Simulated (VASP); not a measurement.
# SrB2Ir2 (Fddd) in VASP: single point with r2SCAN

Aim: the single point of SrB2Ir2 with r2SCAN.

Everything below comes from runs of VASP 6.6.1. Logs are shortened: lines on timing, memory, paths and dates and some standing lists are left out, and cuts for length are marked.

## (1) Starting point

The structure is orthorhombic, space group Fddd (No. 70). Conventional cell: a = 6.064 Å, b = 9.517 Å, c = 10.806 Å, α = 90.00°, β = 90.00°, γ = 90.00°. Ir (site symmetry 2) is surrounded by 4 B at 2.12 to 2.17 Å. Sr (site symmetry 222) has 8 Ir at 3.10 to 3.34 Å and 10 B at 3.11 to 3.45 Å as nearest neighbours. Around B (site symmetry 2) lie 4 Ir at 2.12 to 2.17 Å.

The cell was built by a generator and needn't be a form met in nature.

## (2) Single point, r2SCAN

POSCAR

```
SrB2Ir2
1.0
    0.0000000000      4.7585350400      3.0321163100
    0.0000000000     -4.7585350400      3.0321163100
    5.4030301400      0.0000000000     -3.0321163100
Ir Sr B
4 2 4
Direct
    0.3694162075      0.3694162075      0.7388324150
    0.6305837925      0.6305837925      0.2611675850
    0.3805837925      0.8805837925      0.7611675850
    0.1194162075      0.6194162075      0.2388324150
    0.0000000000      0.0000000000      0.0000000000
    0.7500000000      0.2500000000      0.5000000000
    0.3269429594      0.6730570406      0.0000000000
    0.6730570406      0.3269429594      0.0000000000
    0.4230570406      0.5769429594      0.5000000000
    0.0769429594      0.9230570406      0.5000000000
```

INCAR.step1

```
SYSTEM = SrB2Ir2
ALGO = Normal
EDIFF = 1E-4
ENCUT = 520
GGA = PE
ISMEAR = -1
LASPH = .True.
LCHARG = .False.
LREAL = .False.
LWAVE = .True.
NBANDS = 45
NELM = 100
PREC = Accurate
SIGMA = 0.1
```

INCAR.step2

```
SYSTEM = SrB2Ir2
ALGO = Normal
EDIFF = 1E-6
ENCUT = 520
ISIF = 2
ISMEAR = -1
ISTART = 1
LASPH = .True.
LCHARG = .True.
LELF = .True.
LMIXTAU = .True.
LREAL = .False.
LVHAR = .True.
LWAVE = .False.
METAGGA = R2SCAN
NBANDS = 45
NELM = 100
PREC = Accurate
SIGMA = 0.1
```

KPOINTS

```
k-points
0
Gamma
  4 4 4
  0 0 0
```

Potentials or basis: VASP PAW PBE potentials, release 64 (Ir, Sr_sv, B).

Started as:

```console
$ cat potpaw_PBE.64/Ir/POTCAR potpaw_PBE.64/Sr_sv/POTCAR potpaw_PBE.64/B/POTCAR > POTCAR
$ cp INCAR.step1 INCAR
$ mpirun -np 1 vasp_std > vasp.out
$ cp INCAR.step2 INCAR
$ mpirun -np 1 vasp_std > vasp.out
```

OUTCAR:

```text
SYSTEM = SrB2Ir2
   EDIFF = 1E-6
   ENCUT = 520
   ISIF = 2
   ISMEAR = -1
   ISTART = 1
   LASPH = .True.
   LREAL = .False.
   METAGGA = R2SCAN
   NELM = 100
   PREC = Accurate

 ion  position               nearest neighbor table
   1  0.369  0.369  0.739-   9 2.12  10 2.12   7 2.17   8 2.17   2 2.82   3 2.82   3 2.82   6 3.10
                             6 3.10   5 3.34   5 3.34   5 3.99
   2  0.631  0.631  0.261-   9 2.12  10 2.12   7 2.17   8 2.17   1 2.82   4 2.82   4 2.82   6 3.10
                             6 3.10   5 3.34   5 3.34   5 3.99
   3  0.381  0.881  0.761-   7 2.12   8 2.12   9 2.17  10 2.17   4 2.82   1 2.82   1 2.82   5 3.10
                             5 3.10   6 3.34   6 3.34   6 3.99
   4  0.119  0.619  0.239-   7 2.12   8 2.12   9 2.17  10 2.17   3 2.82   2 2.82   2 2.82   5 3.10
                             5 3.10   6 3.34   6 3.34   6 3.99
   5  0.000  0.000  0.000-   3 3.10   4 3.10   4 3.10   3 3.10   8 3.11   7 3.11   9 3.18   9 3.18
                            10 3.18  10 3.18   2 3.34   1 3.34   2 3.34   1 3.34   7 3.45   7 3.45
   6  0.750  0.250  0.500-   1 3.10   2 3.10   1 3.10   2 3.10  10 3.11   9 3.11   7 3.18   7 3.18
                             8 3.18   8 3.18   3 3.34   4 3.34   4 3.34   3 3.34   9 3.45  10 3.45
   7  0.327  0.673  0.000-   3 2.12   4 2.12   1 2.17   2 2.17   5 3.11   6 3.18   6 3.18   5 3.45
                             5 3.45
   8  0.673  0.327  0.000-   3 2.12   4 2.12   1 2.17   2 2.17   5 3.11   6 3.18   6 3.18   5 3.45
                             5 3.45
   9  0.423  0.577  0.500-   1 2.12   2 2.12   3 2.17   4 2.17   6 3.11   5 3.18   5 3.18   6 3.45
                             6 3.45
  10  0.077  0.923  0.500-   1 2.12   2 2.12   3 2.17   4 2.17   6 3.11   5 3.18   5 3.18   6 3.45
                             6 3.45

  LATTYP: Found a face centered orthorhombic cell.
 ALAT       =     6.0642326200
 B/A-ratio  =     1.5693774755
 C/A-ratio  =     1.7819336686

  Lattice vectors:

 A1 = (   5.4030301400,  -4.7585350400,   0.0000000000)
 A2 = (   5.4030301400,   0.0000000000,   3.0321163100)
 A3 = (   0.0000000000,  -4.7585350400,   3.0321163100)

Analysis of symmetry for initial positions (statically):
=====================================================================
 Subroutine PRICEL returns:
 Original cell was already a primitive cell.

 Routine SETGRP: Setting up the symmetry group for a
 face centered orthorhombic supercell.

 Subroutine GETGRP returns: Found  8 space group operations
 (whereof  4 operations were pure point group operations)
 out of a pool of  8 trial point group operations.

The static configuration has the point symmetry D_2 .
 The point group associated with its full space group is D_2h.

Analysis of symmetry for dynamics (positions and initial velocities):
=====================================================================
 Subroutine PRICEL returns:
 Original cell was already a primitive cell.

 Routine SETGRP: Setting up the symmetry group for a
 face centered orthorhombic supercell.

 Subroutine GETGRP returns: Found  8 space group operations
 (whereof  4 operations were pure point group operations)
 out of a pool of  8 trial point group operations.

The dynamic configuration has the point symmetry D_2 .
 The point group associated with its full space group is D_2h.

 Subroutine INISYM returns: Found  8 space group operations
 (whereof  4 operations are pure point group operations),
 and found     1 'primitive' translations

----------------------------------------------------------------------------------------

                                     Primitive cell

  volume of cell :     155.9145

  direct lattice vectors                    reciprocal lattice vectors
     0.000000000  4.758535040  3.032116310     0.092540665  0.105074355  0.164901326
     0.000000000 -4.758535040  3.032116310     0.092540665 -0.105074355  0.164901326
     5.403030140  0.000000000 -3.032116310     0.185081329  0.000000000  0.000000000

  length of vectors
[... 22 lines left out ...]
                 7           7
                 8           8
                 9           9
                10          10

----------------------------------------------------------------------------------------

 KPOINTS: k-points

Automatic generation of k-mesh.
 Grid dimensions read from file:
 generate k-points for:    4    4    4

 Generating k-lattice:

  Cartesian coordinates                     Fractional coordinates (reciprocal lattice)
     0.023135166  0.026268589  0.041225331     0.250000000  0.000000000  0.000000000
     0.023135166 -0.026268589  0.041225331     0.000000000  0.250000000  0.000000000
     0.046270332  0.000000000  0.000000000     0.000000000  0.000000000  0.250000000

  Length of vectors
     0.054081444  0.054081444  0.046270332

  Shift w.r.t. Gamma in fractional coordinates (k-lattice)
     0.000000000  0.000000000  0.000000000

 Subroutine IBZKPT returns following result:
 ===========================================

 Found     18 irreducible k-points:

 Following reciprocal coordinates:
            Coordinates               Weight
  0.000000  0.000000  0.000000      1.000000
  0.250000  0.000000  0.000000      8.000000
  0.500000  0.000000  0.000000      4.000000
  0.250000  0.250000  0.000000      4.000000
  0.500000  0.250000  0.000000      8.000000
 -0.250000  0.250000  0.000000      2.000000
[... 10 lines left out ...]
 -0.250000  0.250000  0.500000      2.000000
  0.500000  0.500000  0.500000      1.000000
   k-points           NKPTS =     18   k-points in BZ     NKDIM =     18   number of bands    NBANDS=     45
   number of dos      NEDOS =    301   number of ions     NIONS =     10
   total plane-waves  NPLWV =  84672
   dimension x,y,z NGX =    42 NGY =   42 NGZ =   48
   dimension x,y,z NGXF=    84 NGYF=   84 NGZF=   96
   ions per type =               4   2   4
   NGX,Y,Z   is equivalent  to a cutoff of  12.37, 12.37, 12.88 a.u.
   NGXF,Y,Z  is equivalent  to a cutoff of  24.75, 24.75, 25.76 a.u.
 SYSTEM =  SrB2Ir2
   PREC   = accura    normal or accurate (medium, high low for compatibility)
   ISTART =      1    job   : 0-new  1-cont  2-samecut
   ICHARG =      0    charge: 1-file 2-atom 10-const
   ISPIN  =      1    spin polarized calculation?
   LNONCOLLINEAR =      F non collinear calculations
   LSORBIT =      F    spin-orbit coupling
   LASPH  =      T    aspherical Exc in radial PAW
   ENCUT  =  520.0 eV  38.22 Ry    6.18 a.u.  10.49 10.49 11.52*2*pi/ulx,y,z
   NELM   =    100;   NELMIN=  2; NELMDL=  0     # of ELM steps
   EDIFF  = 0.1E-05   stopping-criterion for ELM
   LREAL  =      F    real-space projection
   EDIFFG = 0.1E-04   stopping-criterion for IOM
   NSW    =      0    number of steps for IOM
   IBRION =     -1    ionic relax: 0-MD 1-quasi-New 2-CG
   NFREE  =      0    steps in history (QN), initial steepest desc. (CG)
   ISIF   =      2    stress and relaxation
   ISYM   =      2    0-nonsym 1-usesym 2-fastsym
   POTIM  = 0.5000    time-step for ionic-motion
   TEBEG  =    0.0;   TEEND  =   0.0 temperature during run
   PSTRESS=    0.0 pullay stress
   NELECT =      68.0000    total number of electrons
   NUPDOWN=      -1.0000    fix difference up-down
   EMIN   =  10.00;   EMAX   =-10.00  energy-range for DOS
   EFERMI =   0.00;   METHOD = LEGACY
   ISMEAR =    -1;   SIGMA  =   0.10  broadening in eV -4-tet -1-fermi 0-gaus
   EFERMI_NEDOS =   21; number of points for ismear=-14 and -15
   IALGO  =     38    algorithm
   IMIX   =      4    mixing-type and parameters
     AMIX     =   0.40;   BMIX     =  1.00
     AMIX_MAG =   1.60;   BMIX_MAG =  1.00
  volume/ion in A,a.u.               =      15.59       105.22
  Fermi-wavevector in a.u.,A,eV,Ry     =   1.241506  2.346107 20.971179  1.541338
  Thomas-Fermi vector in A             =   2.375901
   LORBIT       =      0    0 simple, 1 ext, 2 COOP (PROOUT), +10 PAW based schemes
   METAGGA = R2SCAN    functional components
   LHFCALC =     F    Hartree Fock is set to
   AEXX    =    0.0000 exact exchange contribution
   IVDW    =     0    specifies the selected vdW correction
   LEPSILON=     F    determine dielectric tensor
   LRPA    =     F    only Hartree local field effects (RPA)
 non-spin polarized calculation
  energy-cutoff  :      520.00
  volume of cell :      155.91
 maximum number of plane-waves:      4239
 NGX is ok and might be reduce to    42
   NGX = 21   NGY = 21   NGZ = 23

 number of electron      68.0000000 magnetization

 Free energy of the ion-electron system (eV)
  ---------------------------------------------------
  ext. energy  EPLUGINS =         0.00000000
  ---------------------------------------------------
  free energy    TOTEN  =      -276.36699882 eV

  energy without entropy =     -276.31767627  energy(sigma->0) =     -276.34233754

 E-fermi :   5.8279     XC(G=0): -12.1089

 val. band max:        5.7683132902   @ k =   0.5000   0.0000   0.0000
 cond. band min:       5.8918358650   @ k =  -0.2500   0.2500   0.0000
 fundamental gap:      0.1235225748
 Fermi energy:         5.8279257538

 k-point     1 :       0.0000    0.0000    0.0000
  band No.  band energies     occupation
      1     -30.4320      2.00000
      2     -30.3980      2.00000
      3     -12.0791      2.00000
      4     -11.9964      2.00000
      5     -11.9360      2.00000
      6     -11.9054      2.00000
[... 853 lines left out ...]
     44      11.2584      0.00000
     45      11.9344      0.00000

------------------------ aborting loop because EDIFF is reached ----------------------------------------

  FORCE on cell =-STRESS in cart. coord.  units (eV):
  Direction    XX          YY          ZZ          XY          YZ          ZX
  --------------------------------------------------------------------------------------
  -------------------------------------------------------------------------------------
  Total       -2.3750438     -3.1039563     -1.8530222      0.0000000      0.0000000      0.0000000
  in kB      -24.4059488    -31.8962532    -19.0416549      0.0000000      0.0000000      0.0000000
  external PRESSURE =     -25.1146190 kB  Pullay stress =       0.0000000 kB

 VOLUME and BASIS-vectors are now :
 -----------------------------------------------------------------------------
  energy-cutoff  :      520.00
  volume of cell :      155.91
      direct lattice vectors                 reciprocal lattice vectors
     0.000000000  4.758535040  3.032116310     0.092540665  0.105074355  0.164901326
     0.000000000 -4.758535040  3.032116310     0.092540665 -0.105074355  0.164901326
     5.403030140  0.000000000 -3.032116310     0.185081329  0.000000000  0.000000000

 POSITION                                       TOTAL-FORCE (eV/Angst)
 -----------------------------------------------------------------------------------
      3.99193      0.00000      0.00000        -0.015618     -0.000000      0.000000
      1.41110      0.00000      3.03212         0.015618     -0.000000     -0.000000
      4.11261     -2.37927      1.51606         0.015618     -0.000000     -0.000000
      1.29042     -2.37927      1.51606        -0.015618     -0.000000      0.000000
      0.00000      0.00000      0.00000        -0.000000     -0.000000      0.000000
      2.70152      2.37927      1.51606        -0.000000     -0.000000      0.000000
      0.00000     -1.64700      3.03212        -0.000000     -0.026331     -0.000000
      0.00000      1.64700      3.03212         0.000000      0.026331     -0.000000
      2.70152     -0.73227      1.51606        -0.000000      0.026331      0.000000
      2.70152     -4.02626      1.51606        -0.000000     -0.026331      0.000000
 -----------------------------------------------------------------------------------
    total drift:                               -0.000000     -0.000000      0.000000

  FREE ENERGIE OF THE ION-ELECTRON SYSTEM (eV)
  ---------------------------------------------------
  free  energy   TOTEN  =      -276.3669988200 eV

  energy  without entropy=     -276.3176762676  energy(sigma->0) =     -276.34233754
```

Wall time 6.8 min (1 thread of Intel Xeon Platinum 8488C (Sapphire Rapids), shared host); peak memory 0.38 GiB.

Results:

```yaml
Free_energy: -276.3670 eV
Pressure: -2.5 GPa
Largest_force: 0.026 eV/Å
Band_gap_on_the_k_mesh: none (metal or under the smearing width)
```

Forces in eV/Å, atoms in the order of the input:
```
Ir  -0.016  0.000  0.000
Ir   0.016  0.000  0.000
Ir   0.016  0.000  0.000
Ir  -0.016  0.000  0.000
Sr   0.000  0.000  0.000
Sr   0.000  0.000  0.000
B    0.000 -0.026  0.000
B    0.000  0.026  0.000
B    0.000  0.026  0.000
B    0.000 -0.026  0.000
```

Stress tensor (GPa, compression positive):
```
-2.44  0.00  0.00
 0.00 -3.19  0.00
 0.00  0.00 -1.90
```

Caveat: the PAW data sets were made with another functional, which shifts forces and pressure a little. Spin-orbit coupling is left out, which matters for the levels of Ir.
